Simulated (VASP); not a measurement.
Output of a VASP run:

OUTCAR:
```
 ion  position               nearest neighbor table
   1  0.250  0.250  0.358-   5 2.65   6 2.65   7 2.65   8 2.65   2 2.70   3 2.70   3 2.70   2 2.70
  LATTYP: Found a simple tetragonal cell.
 ALAT       =     5.4076469861
 C/A-ratio  =     3.6657901025
 Subroutine PRICEL returns following result:
  LATTYP: Found a simple tetragonal cell.
 ALAT       =     2.7038234930
 C/A-ratio  =     7.3315802049
 Subroutine GETGRP returns: Found 16 space group operations
The static configuration has the point symmetry C_4v.
 The point group associated with its full space group is D_4h.
The dynamic configuration has the point symmetry C_4v.
 Subroutine INISYM returns: Found 16 space group operations
 Subroutine IBZKPT returns following result:
 Found      6 irreducible k-points:

 Following reciprocal coordinates:
            Coordinates               Weight
  0.000000  0.000000  0.000000      1.000000
  0.200000  0.000000  0.000000      4.000000
  0.400000  0.000000  0.000000      4.000000
  0.200000  0.200000  0.000000      4.000000
  0.400000  0.200000  0.000000      8.000000
  0.400000  0.400000  0.000000      4.000000
   k-points           NKPTS =      6   k-points in BZ     NKDIM =      6   number of bands    NBANDS=     86
   number of dos      NEDOS =    301   number of ions     NIONS =     16
   total plane-waves  NPLWV =  76832
   dimension x,y,z NGX =    28 NGY =   28 NGZ =   98
   dimension x,y,z NGXF=    56 NGYF=   56 NGZF=  196
   ions per type =              16
   PREC   = normal    normal or accurate (medium, high low for compatibility)
   ISTART =      1    job   : 0-new  1-cont  2-samecut
   ICHARG =      0    charge: 1-file 2-atom 10-const
   ISPIN  =      1    spin polarized calculation?
   LNONCOLLINEAR =      F non collinear calculations
   LSORBIT =      F    spin-orbit coupling
   INIWAV =      1    electr: 0-lowe 1-rand  2-diag
   ENCUT  =  400.0 eV  29.40 Ry    5.42 a.u.   8.82  8.82 32.33*2*pi/ulx,y,z
   NELM   =    100;   NELMIN=  4; NELMDL=  0     # of ELM steps
   EDIFF  = 0.1E-05   stopping-criterion for ELM
   LREAL  =      F    real-space projection
   NLSPLINE    = F    spline interpolate recip. space projectors
   LMAXMIX     =    4 max onsite mixed and CHGCAR
   VOSKOWN=      0    Vosko Wilk Nusair interpolation
   EDIFFG = 0.1E-04   stopping-criterion for IOM
   NSW    =      0    number of steps for IOM
   NBLOCK =      1;   KBLOCK =      1    inner block; outer block
   IBRION =     -1    ionic relax: 0-MD 1-quasi-New 2-CG
   NFREE  =      0    steps in history (QN), initial steepest desc. (CG)
   ISIF   =      2    stress and relaxation
   ISYM   =      2    0-nonsym 1-usesym 2-fastsym
   TEIN   =    0.0    initial temperature
   TEBEG  =    0.0;   TEEND  =   0.0 temperature during run
   SMASS  =  -3.00    Nose mass-parameter (am)
   PSTRESS=    0.0 pullay stress
   NELECT =     144.0000    total number of electrons
   EFERMI =   0.00;   METHOD = LEGACY
   ISMEAR =     1;   SIGMA  =   0.10  broadening in eV -4-tet -1-fermi 0-gaus
   IALGO  =     38    algorithm
   LDIAG  =      T    sub-space diagonalisation (order eigenvalues)
   IMIX   =      4    mixing-type and parameters
     AMIX     =   0.40;   BMIX     =  1.00
     AMIX_MAG =   1.60;   BMIX_MAG =  1.00
     AMIN     =   0.10
   GGA     = PE    functional components
   VOSKOWN =     0    Vosko Wilk Nusair interpolation
   LHFCALC =     F    Hartree Fock is set to
   LHFONE  =     F    Hartree Fock one center treatment
   AEXX    =    0.0000 exact exchange contribution
   IVDW    =     0    specifies the selected vdW correction
   LEPSILON=     F    determine dielectric tensor
   LRPA    =     F    only Hartree local field effects (RPA)
  energy-cutoff  :      400.00
  volume of cell :      579.69
      direct lattice vectors                 reciprocal lattice vectors
     5.407646986  0.000000000  0.000000000     0.184923314  0.000000000  0.000000000
     0.000000000  5.407646986  0.000000000     0.000000000  0.184923314  0.000000000
     0.000000000  0.000000000 19.823298799     0.000000000  0.000000000  0.050445691
 k-point     1 :   0.0000 0.0000 0.0000  plane waves:   10577
...
```

### OSZICAR
```
       N       E                     dE             d eps       ncg     rms          rms(c)
DAV:   1    -0.107488466264E+03   -0.10749E+03   -0.11772E-03  1336   0.204E-01    0.234E-01
DAV:   2    -0.107502912598E+03   -0.14446E-01   -0.34379E-02  1364   0.119E+00    0.121E+00
DAV:   3    -0.107487709188E+03    0.15203E-01   -0.22270E-02  1382   0.100E+00    0.340E-02
DAV:   4    -0.107487814143E+03   -0.10495E-03   -0.89879E-04  1174   0.989E-02    0.129E-02
DAV:   5    -0.107487818890E+03   -0.47480E-05   -0.29266E-05  1456   0.154E-02    0.658E-03
DAV:   6    -0.107487819279E+03   -0.38850E-06   -0.63378E-07   686   0.270E-03
   1 F= -.10748782E+03 E0= -.10748123E+03  d E =-.197548E-01
```

### OUTCAR
```
------------------------ aborting loop because EDIFF is reached ----------------------------------------
  FORCE on cell =-STRESS in cart. coord.  units (eV):
  Direction    XX          YY          ZZ          XY          YZ          ZX
  --------------------------------------------------------------------------------------
  Total      -10.0841605    -10.0841605     -0.6129044      0.0000000      0.0000000      0.0000000
  in kB      -27.8713330    -27.8713330     -1.6939895      0.0000000      0.0000000      0.0000000
  external PRESSURE =     -19.1455518 kB  Pullay stress =       0.0000000 kB
  volume of cell :      579.69
      direct lattice vectors                 reciprocal lattice vectors
     5.407646986  0.000000000  0.000000000     0.184923314  0.000000000  0.000000000
     0.000000000  5.407646986  0.000000000     0.000000000  0.184923314  0.000000000
     0.000000000  0.000000000 19.823298799     0.000000000  0.000000000  0.050445691
 POSITION                                       TOTAL-FORCE (eV/Angst)
 -----------------------------------------------------------------------------------
      1.35191      1.35191      7.10173         0.000000      0.000000      0.011987
      4.05574      1.35191      7.10173        -0.000000     -0.000000      0.011987
      1.35191      4.05574      7.10173         0.000000     -0.000000      0.011987
      4.05574      4.05574      7.10173         0.000000     -0.000000      0.011987
      0.00000      0.00000      8.94245         0.000000     -0.000000      0.022926
      2.70382      0.00000      8.94245         0.000000     -0.000000      0.022926
      0.00000      2.70382      8.94245        -0.000000     -0.000000      0.022926
      2.70382      2.70382      8.94245        -0.000000      0.000000      0.022926
      1.35191      1.35191     10.88085        -0.000000     -0.000000     -0.022926
      4.05574      1.35191     10.88085        -0.000000     -0.000000     -0.022926
      1.35191      4.05574     10.88085        -0.000000      0.000000     -0.022926
      4.05574      4.05574     10.88085        -0.000000      0.000000     -0.022926
      0.00000      0.00000     12.72156        -0.000000      0.000000     -0.011987
      2.70382      0.00000     12.72156        -0.000000      0.000000     -0.011987
      0.00000      2.70382     12.72156         0.000000      0.000000     -0.011987
      2.70382      2.70382     12.72156        -0.000000     -0.000000     -0.011987
 -----------------------------------------------------------------------------------
    total drift:                                0.000000      0.000000      0.000000
  FREE ENERGIE OF THE ION-ELECTRON SYSTEM (eV)
  ---------------------------------------------------
  free  energy   TOTEN  =      -107.4878192790 eV

  energy  without entropy=     -107.4680645016  energy(sigma->0) =     -107.48123435

 total charge

# of ion       s       p       d       tot
------------------------------------------
    1        0.463   0.383   7.380   8.226
    2        0.463   0.383   7.380   8.226
    3        0.463   0.383   7.380   8.226
    4        0.463   0.383   7.380   8.226
    5        0.502   0.574   7.337   8.413
    6        0.502   0.574   7.337   8.413
    7        0.502   0.574   7.337   8.413
    8        0.502   0.574   7.337   8.413
    9        0.502   0.574   7.337   8.413
   10        0.502   0.574   7.337   8.413
   11        0.502   0.574   7.337   8.413
   12        0.502   0.574   7.337   8.413
   13        0.463   0.383   7.380   8.226
   14        0.463   0.383   7.380   8.226
   15        0.463   0.383   7.380   8.226
   16        0.463   0.383   7.380   8.226
--------------------------------------------------
tot          7.719   7.655 117.739 133.112
```
(Selected blocks of OUTCAR.)

### POSCAR
```
Rh16
1
    5.4076469861     0.0000000000     0.0000000000
    0.0000000000     5.4076469861     0.0000000000
    0.0000000000     0.0000000000    19.8232987992
Rh
16
Direct
  0.2500000000   0.2500000000   0.3582518974
  0.7500000000   0.2500000000   0.3582518974
  0.2500000000   0.7500000000   0.3582518974
  0.7500000000   0.7500000000   0.3582518974
  0.0000000000   0.0000000000   0.4511079229
  0.5000000000   0.0000000000   0.4511079229
  0.0000000000   0.5000000000   0.4511079229
  0.5000000000   0.5000000000   0.4511079229
  0.2500000000   0.2500000000   0.5488920771
  0.7500000000   0.2500000000   0.5488920771
  0.2500000000   0.7500000000   0.5488920771
  0.7500000000   0.7500000000   0.5488920771
  0.0000000000   1.0000000000   0.6417481026
  0.5000000000   0.0000000000   0.6417481026
  0.0000000000   0.5000000000   0.6417481026
  0.5000000000   0.5000000000   0.6417481026
```

Problem. Write an INCAR and KPOINTS that could have produced this output.

Solution. One answer among several that fit: the input of the run itself, PBE GGA, plane waves, VASP's PBE PAW potentials (set 64).

KPOINTS:
```
Automatic mesh
0
Gamma
5 5 1
0 0 0
```

### INCAR
```
SYSTEM  =  Rh16
PREC  =  Normal; ENCUT  =  400; LREAL  =  .FALSE.
LASPH  =  .TRUE.
EDIFF  =  1E-6; NELM  =  100; NELMIN  =  4
ALGO  =  Normal; LMAXMIX  =  4
ISMEAR  =  1; SIGMA  =  0.1
GGA  =  PE
LWAVE  =  .FALSE.; LCHARG  =  .FALSE.; LORBIT  =  11
LVHAR  =  .TRUE.
DIPOL  =  0.5 0.5 0.5
LDIPOL  =  .TRUE.; IDIPOL  =  3
```

POTCAR, in this order: Rh (PBE.64 set). Program: vasp_std. Read from the step before: WAVECAR.

The cell is a thin slab with vacuum, built from Rh (fcc): (100) face.
